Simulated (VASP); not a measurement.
VASP ran on this input.

### KPOINTS
```
Automatic mesh
0
Gamma
6 6 6
0 0 0
```

**POSCAR**
```
SrHfO3
1
    4.0964791643     0.0000000000     0.0000000000
    0.0000000000     4.0964791643     0.0102411979
    0.0000000000     0.0102411979     4.0964791643
Sr Hf O
1 1 3
Direct
  0.5000000000   0.5000000000   0.5000000000
  0.0000000000   0.0000000000   0.0000000000
  0.0000000000   0.5000000000   0.0000000000
  0.5000000000   0.0000000000   0.0000000000
  0.0000000000   0.0000000000   0.5000000000
```

**INCAR**
```
ALGO=Normal
EDIFF=1E-7
EDIFFG=-0.01
ENCUT=600
GGA=PS
IBRION=2
ISIF=2
ISMEAR=0
LASPH=.TRUE.
LCHARG=.FALSE.
LMAXMIX=6
LREAL=.FALSE.
LWAVE=.FALSE.
NELM=100
NSW=30
PREC=Accurate
SIGMA=0.05
SYSTEM=SrHfO3
```

POTCAR, in this order: Sr_sv Hf_pv O (PBE.64 set). Program: vasp_std.

Task: Translate this PBEsol calculation to Quantum ESPRESSO's pw.x.

Result: One equivalent input (not run):
```
&CONTROL
  calculation = 'relax'
  pseudo_dir = './pseudo'
  outdir = './out'
  tprnfor = .true.
  tstress = .true.
  nstep = 30
  forc_conv_thr = 0.00039
/
&SYSTEM
  ibrav = 0
  nat = 5
  ntyp = 3
  ecutwfc = 84
  occupations = 'smearing'
  smearing = 'gaussian'
  degauss = 0.003675
  input_dft = 'pbesol'
/
&ELECTRONS
  conv_thr = 7.3e-09
  electron_maxstep = 100
/
&IONS
/
ATOMIC_SPECIES
  Sr 87.620 Sr.upf
  Hf 178.490 Hf.upf
  O 15.999 O.upf
CELL_PARAMETERS angstrom
     4.0964792    0.0000000    0.0000000
     0.0000000    4.0964792    0.0102412
     0.0000000    0.0102412    4.0964792
ATOMIC_POSITIONS crystal
  Sr   0.5000000  0.5000000  0.5000000
  Hf   0.0000000  0.0000000  0.0000000
  O    0.0000000  0.5000000  0.0000000
  O    0.5000000  0.0000000  0.0000000
  O    0.0000000  0.0000000  0.5000000
K_POINTS automatic
  6 6 6 0 0 0
```
The two are equivalent in intent, not identical: the potentials are each code's own (VASP's PAW set, PseudoDojo norm-conserving files in pw.x), so ENCUT and ecutwfc are chosen apart and not converted; conv_thr bounds pw.x's estimated SCF error, while EDIFF bounds the energy change between steps; forc_conv_thr acts on force components and is met together with etot_conv_thr.

The structure comes from a computed database's SrHfO3 entry (Pm-3m); how it stands against other phases isn't given here. This cell was strained or had an atom moved on purpose.
